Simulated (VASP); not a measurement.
# RbCr5S8 (P1) in VASP: notebook

The runs below take RbCr5S8 through single point, with PBE.

All numbers are computed with VASP 6.6.1; they aren't measurements. Logs are shortened: lines on timing, memory, paths and dates and some standing lists are left out, and cuts for length are marked.

## (1) The cell of the first run

The typed cell holds 14 atoms: a = 3.528 Å, b = 9.006 Å, c = 8.694 Å, α = 75.63°, β = 87.08°, γ = 100.15°.

## (2) Single point, PBE

Input file INCAR:

```
SYSTEM = RbCr5S8
ALGO = Normal
EDIFF = 1E-6
ENCUT = 500
GGA = PE
GGA_COMPAT = .FALSE.
ISIF = 2
ISMEAR = -1
LASPH = .TRUE.
LCHARG = .FALSE.
LREAL = .FALSE.
LWAVE = .FALSE.
NBANDS = 72
NELM = 120
PREC = Accurate
SIGMA = 0.1
```

Input file KPOINTS:

```
k-points
0
G
  5 2 2
  0 0 0
```

Input file POSCAR:

```
RbCr5S8
1.0
    0.0344460000      3.5265580000     -0.0829760000
    8.8485070000     -1.6742940000     -0.0056950000
    2.2333590000      0.2231440000     -8.3997850000
S Rb Cr
8 1 5
Direct
    0.2300550000      0.4809640000      0.8443770000
    0.7741070000      0.5239920000      0.1617470000
    0.1764710000      0.3415780000      0.5201420000
    0.8126320000      0.6601170000      0.4945320000
    0.0780610000      0.1759850000      0.1803720000
    0.9236510000      0.8247150000      0.8318160000
    0.5642240000      0.1501740000      0.8355380000
    0.4302250000      0.8457560000      0.1516410000
    0.4908780000      0.0115140000      0.5007920000
    0.2888450000      0.5789600000      0.3317020000
    0.6769890000      0.4170130000      0.6634670000
    0.3252360000      0.6993300000      0.9755390000
    0.6457210000      0.3096580000      0.0196360000
    0.0090940000      0.0062110000      0.0068530000
```

Potentials or basis: VASP PAW PBE potentials, release 64 (S, Rb_sv, Cr_pv).

Launch:

```sh
cat potpaw_PBE.64/S/POTCAR potpaw_PBE.64/Rb_sv/POTCAR potpaw_PBE.64/Cr_pv/POTCAR > POTCAR
mpirun -np 1 vasp_std > vasp.out
```

OUTCAR:

```text
SYSTEM = RbCr5S8
   EDIFF = 1E-6
   ENCUT = 500
   GGA = PE
   ISIF = 2
   ISMEAR = -1
   LASPH = .TRUE.
   LREAL = .FALSE.
   NELM = 120
   PREC = Accurate

 ion  position               nearest neighbor table
   1  0.230  0.481  0.844-  11 2.41  12 2.49  13 2.52  13 2.59  11 2.64
   2  0.774  0.524  0.162-  10 2.40  10 2.46  12 2.49  13 2.53  12 2.74
   3  0.176  0.342  0.520-  10 2.30  11 2.31  11 2.40   9 3.39   9 3.53
   4  0.813  0.660  0.495-  11 2.27  10 2.46  10 2.50   9 3.56   9 3.63
   5  0.078  0.176  0.180-  13 2.33  14 2.39  13 2.40   9 3.24   9 3.35
   6  0.924  0.825  0.832-  12 2.21  12 2.34  14 2.49   9 3.31   9 3.52
   7  0.564  0.150  0.836-  14 2.36  13 2.40  11 2.45  14 2.52   9 3.44
   8  0.430  0.846  0.152-  12 2.26  14 2.37  14 2.43  10 2.47   9 3.70
   9  0.491  0.012  0.501-   5 3.24   6 3.31   5 3.35   3 3.39   7 3.44   6 3.52   3 3.53   4 3.56
                             4 3.63   8 3.70  11 4.19  13 4.32  12 4.32  10 4.45
  10  0.289  0.579  0.332-   3 2.30   2 2.40   2 2.46   4 2.46   8 2.47   4 2.50  12 3.00   9 4.45

  11  0.677  0.417  0.663-   4 2.27   3 2.31   3 2.40   1 2.41   7 2.45   1 2.64  13 3.00   9 4.19

  12  0.325  0.699  0.976-   6 2.21   8 2.26   6 2.34   1 2.49   2 2.49   2 2.74  10 3.00   9 4.32

  13  0.646  0.310  0.020-   5 2.33   7 2.40   5 2.40   1 2.52   2 2.53   1 2.59  11 3.00   9 4.32

  14  0.009  0.006  0.007-   7 2.36   8 2.37   5 2.39   8 2.43   6 2.49   7 2.52

  LATTYP: Found a triclinic cell.
 ALAT       =     3.5277022084
 B/A-ratio  =     2.9011458419
 C/A-ratio  =     2.7065202856
 COS(alpha) =     0.0017257172
 COS(beta)  =     0.4158189150
 COS(gamma) =     0.4997781280

  Lattice vectors:

 A1 = (  -0.0344460000,  -3.5265580000,   0.0829760000)
 A2 = (   8.8140610000,  -5.2008520000,   0.0772810000)
 A3 = (  -2.2678050000,  -3.7497020000,   8.4827610000)

Analysis of symmetry for initial positions (statically):
=====================================================================
 Subroutine PRICEL returns:
 Original cell was already a primitive cell.

 Routine SETGRP: Setting up the symmetry group for a
 triclinic supercell.

 Subroutine GETGRP returns: Found  1 space group operations
 (whereof  1 operations were pure point group operations)
 out of a pool of  2 trial point group operations.

The static configuration has the point symmetry C_1 .

Analysis of symmetry for dynamics (positions and initial velocities):
[... 136 lines left out ...]
   EFERMI =   0.00;   METHOD = LEGACY
   ISMEAR =    -1;   SIGMA  =   0.10  broadening in eV -4-tet -1-fermi 0-gaus
   EFERMI_NEDOS =   21; number of points for ismear=-14 and -15
   IALGO  =     38    algorithm
   IMIX   =      4    mixing-type and parameters
     AMIX     =   0.40;   BMIX     =  1.00
     AMIX_MAG =   1.60;   BMIX_MAG =  1.00
  volume/ion in A,a.u.               =      18.72       126.33
  Fermi-wavevector in a.u.,A,eV,Ry     =   1.251198  2.364422 21.299877  1.565497
  Thomas-Fermi vector in A             =   2.385157
   LORBIT       =      0    0 simple, 1 ext, 2 COOP (PROOUT), +10 PAW based schemes
   GGA     = PE    functional components
   LHFCALC =     F    Hartree Fock is set to
   AEXX    =    0.0000 exact exchange contribution
   IVDW    =     0    specifies the selected vdW correction
   LEPSILON=     F    determine dielectric tensor
   LRPA    =     F    only Hartree local field effects (RPA)
 non-spin polarized calculation
  energy-cutoff  :      500.00
  volume of cell :      262.08
 maximum number of plane-waves:      6674
 NGX is ok and might be reduce to    28
   NGX = 13   NGY = 33   NGZ = 31

 number of electron     117.0000005 magnetization

 Free energy of the ion-electron system (eV)
  ---------------------------------------------------
  ext. energy  EPLUGINS =         0.00000000
  ---------------------------------------------------
  free energy    TOTEN  =       -88.47497777 eV

  energy without entropy =      -87.76662867  energy(sigma->0) =      -88.12080322

 E-fermi :   5.6475     XC(G=0): -10.2313

 val. band max:        5.6361051171   @ k =   0.2000   0.5000  -0.0000
 cond. band min:       5.6595883970   @ k =   0.2000  -0.0000   0.5000
 fundamental gap:      0.0234832799
 Fermi energy:         5.6475462601

 k-point     1 :       0.0000    0.0000    0.0000
  band No.  band energies     occupation
      1     -37.8045      2.00000
      2     -37.7928      2.00000
      3     -37.7827      2.00000
      4     -37.7689      2.00000
      5     -37.7585      2.00000
      6     -37.7297      2.00000
[... 865 lines left out ...]
     69       7.1638      0.00000
     70       7.4264      0.00000
 [bands above 70 left out]

------------------------ aborting loop because EDIFF is reached ----------------------------------------

  FORCE on cell =-STRESS in cart. coord.  units (eV):
  Direction    XX          YY          ZZ          XY          YZ          ZX
  --------------------------------------------------------------------------------------
  -------------------------------------------------------------------------------------
  Total      -11.3139994    -17.0952677    -13.2144308     -0.2450138      2.5342728      0.9346574
  in kB      -69.1663195   -104.5091755    -80.7843019     -1.4978528     15.4928699      5.7138778
  external PRESSURE =     -84.8199323 kB  Pullay stress =       0.0000000 kB

 VOLUME and BASIS-vectors are now :
 -----------------------------------------------------------------------------
  energy-cutoff  :      500.00
  volume of cell :      262.08
      direct lattice vectors                 reciprocal lattice vectors
     0.034446000  3.526558000 -0.082976000     0.053666969  0.283551387  0.021801796
     8.848507000 -1.674294000 -0.005695000     0.112957635 -0.000396918  0.030022957
     2.233359000  0.223144000 -8.399785000    -0.000606726 -0.002800750 -0.119286387

 POSITION                                       TOTAL-FORCE (eV/Angst)
 -----------------------------------------------------------------------------------
      6.14953      0.19444     -7.11441         0.107344      0.088859     -0.565195
      5.02445      1.88871     -1.42586        -0.414595     -0.017105      0.100779
      4.19020      0.16650     -4.38567        -0.087925     -0.143502      0.134504
      6.97351      1.87092     -4.22515        -0.160182     -0.016569      0.512912
      1.96273      0.02088     -1.52257         0.053584     -0.239219      0.784590
      9.18706      2.06211     -7.06841         0.077879     -0.462109     -0.022345
      3.21431      1.92478     -7.06601         0.493456      0.332988     -0.969055
      7.83717      0.13501     -1.31427         0.252389     -0.243314     -0.102025
      1.23724      1.82358     -4.24734        -0.134148      0.034494     -0.033940
      5.87369      0.12330     -2.81349         0.265398     -0.123278     -0.479561
      5.19502      1.83729     -5.63153         0.245693      0.293857      0.298354
      8.37796      0.19377     -8.22529         0.206539      0.222337     -0.561995
      2.80611      1.76310     -0.22028        -1.223916      0.091337      0.741704
      0.07058      0.02320     -0.05835         0.318484      0.181222      0.161273
 -----------------------------------------------------------------------------------
    total drift:                                0.000451     -0.000934     -0.001521

  FREE ENERGIE OF THE ION-ELECTRON SYSTEM (eV)
  ---------------------------------------------------
  free  energy   TOTEN  =       -88.4749777710 eV

  energy  without entropy=      -87.7666286660  energy(sigma->0) =      -88.12080322
```

Run time: 23 min. Hardware: 1 thread of Intel Xeon 8259CL, shared host; peak memory 0.44 GiB.

Results:

- Free energy: -88.4750 eV
- Pressure: -8.5 GPa
- Largest force: 1.434 eV/Å
- Band gap on the k mesh: zero (an odd number of electrons rules out a gap without spin polarisation)

Forces in eV/Å, atoms in the order of the input:
```
S    0.107  0.089 -0.565
S   -0.415 -0.017  0.101
S   -0.088 -0.144  0.135
S   -0.160 -0.017  0.513
S    0.054 -0.239  0.785
S    0.078 -0.462 -0.022
S    0.493  0.333 -0.969
S    0.252 -0.243 -0.102
Rb  -0.134  0.034 -0.034
Cr   0.265 -0.123 -0.480
Cr   0.246  0.294  0.298
Cr   0.207  0.222 -0.562
Cr  -1.224  0.091  0.742
Cr   0.318  0.181  0.161
```

Levels at points of the mesh, in eV from the Fermi level:
```
           k point  band 57  band 58  band 59  band 60  band 61  band 62
(0.00, 0.00, 0.00)    -0.41    -0.24    -0.07     0.08     0.14     0.24
(0.00, 0.50, 0.00)    -0.31    -0.13    -0.03     0.02     0.25     0.31
(0.00, 0.00, 0.50)    -0.24    -0.20    -0.13     0.05     0.09     0.18
(0.00, 0.50, 0.50)    -0.31    -0.21    -0.05    -0.02     0.16     0.29
```

Caveat: the k points lie up to 0.37 Å⁻¹ apart, too coarse for converged energies and pressures of a metal; an odd number of electrons without spin polarisation forces a metal; a magnetic or distorted state may lie lower; the run has no spin polarisation. Spin polarisation is off, so any magnetic state and its effect on volume and gap are missing.

## (3) Single point, PBE

Input file INCAR:

```
PREC = Accurate
ENCUT = 500
EDIFF = 1E-6
ISMEAR = -1
SIGMA = 0.1
LREAL = False
LASPH = True
NELM = 120
ALGO = Normal
ISIF = 2
LWAVE = False
LCHARG = False
GGA = PE
NBANDS = 72
GGA_COMPAT = False
```

Input file KPOINTS:

```
regular mesh
0
Gamma
  5 2 2
```

POSCAR is that of step 2.

Potentials or basis: VASP PAW PBE potentials, release 64 (S, Rb_sv, Cr_pv).

Launch:

```sh
cat potpaw_PBE.64/S/POTCAR potpaw_PBE.64/Rb_sv/POTCAR potpaw_PBE.64/Cr_pv/POTCAR > POTCAR
mpirun -np 1 vasp_std > vasp.out
```

It took 19 min on 1 thread of Intel Xeon 8259CL, shared host; peak memory 0.44 GiB.

Results (log left out):

```
Free energy            : -88.4750 eV
Pressure               : -8.5 GPa
Largest force          : 1.434 eV/Å
Band gap on the k mesh : zero (an odd number of electrons rules out a gap without spin polarisation)
```

Forces on the atoms (eV/Å):
```
S    0.107  0.089 -0.565
S   -0.415 -0.017  0.101
S   -0.088 -0.144  0.135
S   -0.160 -0.017  0.513
S    0.054 -0.239  0.785
S    0.078 -0.462 -0.022
S    0.493  0.333 -0.969
S    0.252 -0.243 -0.102
Rb  -0.134  0.034 -0.034
Cr   0.265 -0.123 -0.480
Cr   0.246  0.294  0.298
Cr   0.207  0.222 -0.562
Cr  -1.224  0.091  0.742
Cr   0.318  0.181  0.161
```

Stress tensor (GPa, compression positive):
```
 -6.92  -0.15   0.57
 -0.15 -10.45   1.55
  0.57   1.55  -8.08
```

Levels at points of the mesh, in eV from the Fermi level:
| k point | band 55 | band 56 | band 57 | band 58 | band 59 | band 60 | band 61 | band 62 | band 63 | band 64 |
| --- | --- | --- | --- | --- | --- | --- | --- | --- | --- | --- |
| (0.00, 0.00, 0.00) | -0.65 | -0.44 | -0.41 | -0.24 | -0.07 | 0.08 | 0.14 | 0.24 | 0.38 | 0.42 |
| (0.00, 0.50, 0.00) | -0.44 | -0.40 | -0.31 | -0.13 | -0.03 | 0.02 | 0.25 | 0.31 | 0.34 | 0.48 |
| (0.00, 0.00, 0.50) | -0.55 | -0.29 | -0.24 | -0.20 | -0.13 | 0.05 | 0.09 | 0.18 | 0.42 | 0.57 |
| (0.00, 0.50, 0.50) | -0.56 | -0.36 | -0.31 | -0.21 | -0.05 | -0.02 | 0.16 | 0.29 | 0.48 | 0.52 |

Caveat: the k points lie up to 0.37 Å⁻¹ apart, too coarse for converged energies and pressures of a metal; an odd number of electrons without spin polarisation forces a metal; a magnetic or distorted state may lie lower; the run has no spin polarisation. Spin polarisation is off, so any magnetic state and its effect on volume and gap are missing.

## (4) Single point, PBE

Input file INCAR:

```
SYSTEM = RbCr5S8
PREC = Accurate
ENCUT = 500
EDIFF = 1E-6
ISMEAR = 1
SIGMA = 0.15
LREAL = .False.
LASPH = .True.
NELM = 120
ALGO = Normal
ISIF = 2
LWAVE = .False.
LCHARG = .True.
GGA = PE
LELF = .True.
LVHAR = .True.
NBANDS = 72
GGA_COMPAT = .False.
```

Input file KPOINTS:

```
regular mesh
0
Gamma
  5 2 2
  0 0 0
```

POSCAR is that of step 3.

Potentials or basis: VASP PAW PBE potentials, release 64 (S, Rb_sv, Cr_pv).

Launch:

```sh
cat potpaw_PBE.64/S/POTCAR potpaw_PBE.64/Rb_sv/POTCAR potpaw_PBE.64/Cr_pv/POTCAR > POTCAR
mpirun -np 1 vasp_std > vasp.out
```

OUTCAR:

```text
SYSTEM = RbCr5S8
   PREC = Accurate
   ENCUT = 500
   EDIFF = 1E-6
   ISMEAR = 1
   LREAL = .False.
   LASPH = .True.
   NELM = 120
   ISIF = 2
   GGA = PE

 ion  position               nearest neighbor table
   1  0.230  0.481  0.844-  11 2.41  12 2.49  13 2.52  13 2.59  11 2.64
   2  0.774  0.524  0.162-  10 2.40  10 2.46  12 2.49  13 2.53  12 2.74
   3  0.176  0.342  0.520-  10 2.30  11 2.31  11 2.40   9 3.39   9 3.53
   4  0.813  0.660  0.495-  11 2.27  10 2.46  10 2.50   9 3.56   9 3.63
   5  0.078  0.176  0.180-  13 2.33  14 2.39  13 2.40   9 3.24   9 3.35
   6  0.924  0.825  0.832-  12 2.21  12 2.34  14 2.49   9 3.31   9 3.52
[... 1113 lines left out ...]
     0.034446000  3.526558000 -0.082976000     0.053666969  0.283551387  0.021801796
     8.848507000 -1.674294000 -0.005695000     0.112957635 -0.000396918  0.030022957
     2.233359000  0.223144000 -8.399785000    -0.000606726 -0.002800750 -0.119286387

 POSITION                                       TOTAL-FORCE (eV/Angst)
 -----------------------------------------------------------------------------------
      6.14953      0.19444     -7.11441         0.156214      0.075316     -0.594926
      5.02445      1.88871     -1.42586        -0.402208     -0.013906      0.084189
      4.19020      0.16650     -4.38567        -0.171908     -0.150766      0.155242
      6.97351      1.87092     -4.22515        -0.113417     -0.009523      0.470160
      1.96273      0.02088     -1.52257         0.079821     -0.233230      0.759572
      9.18706      2.06211     -7.06841         0.022941     -0.468178     -0.015914
      3.21431      1.92478     -7.06601         0.502948      0.338522     -0.939329
      7.83717      0.13501     -1.31427         0.218085     -0.261102     -0.114782
      1.23724      1.82358     -4.24734        -0.128876      0.035018     -0.034016
      5.87369      0.12330     -2.81349         0.166809     -0.132240     -0.473879
      5.19502      1.83729     -5.63153         0.353488      0.314286      0.386603
      8.37796      0.19377     -8.22529         0.327478      0.256377     -0.578659
      2.80611      1.76310     -0.22028        -1.380371      0.054235      0.761272
      0.07058      0.02320     -0.05835         0.368997      0.195191      0.134466
 -----------------------------------------------------------------------------------
    total drift:                                0.000243     -0.001047     -0.000984

  FREE ENERGIE OF THE ION-ELECTRON SYSTEM (eV)
  ---------------------------------------------------
  free  energy   TOTEN  =       -88.1094819561 eV

  energy  without entropy=      -88.1024202885  energy(sigma->0) =      -88.10712807
```

stdout:

```text
POSCAR found type information on POSCAR S RbCr
 POSCAR found :  3 types and      14 ions
 scaLAPACK will be used
 LDA part: xc-table for (Slater+PW92), standard interpolation
 POSCAR, INCAR and KPOINTS ok, starting setup
 FFT: planning ... GRIDC
 FFT: planning ... GRID_SOFT
 FFT: planning ... GRID
 WAVECAR not read
 entering main loop
```

It took 20 min on 1 thread of Intel Xeon 8259CL, shared host; peak memory 0.44 GiB.

Results:

| Property | Result |
| --- | --- |
| Free energy | -88.1095 eV |
| Pressure | -8.8 GPa |
| Largest force | 1.577 eV/Å |
| Band gap on the k mesh | zero (an odd number of electrons rules out a gap without spin polarisation) |

Forces on the atoms (eV/Å):
```
S    0.156  0.075 -0.595
S   -0.402 -0.014  0.084
S   -0.172 -0.151  0.155
S   -0.113 -0.010  0.470
S    0.080 -0.233  0.760
S    0.023 -0.468 -0.016
S    0.503  0.339 -0.939
S    0.218 -0.261 -0.115
Rb  -0.129  0.035 -0.034
Cr   0.167 -0.132 -0.474
Cr   0.353  0.314  0.387
Cr   0.327  0.256 -0.579
Cr  -1.380  0.054  0.761
Cr   0.369  0.195  0.134
```

Stress tensor (GPa, compression positive):
```
 -7.16  -0.16   0.62
 -0.16 -11.07   1.63
  0.62   1.63  -8.31
```

Caveat: the k points lie up to 0.37 Å⁻¹ apart, too coarse for converged energies and pressures of a metal; an odd number of electrons without spin polarisation forces a metal; a magnetic or distorted state may lie lower; the run has no spin polarisation.

The gap in the log of VASP goes by the Fermi energy; the results here count the filled bands.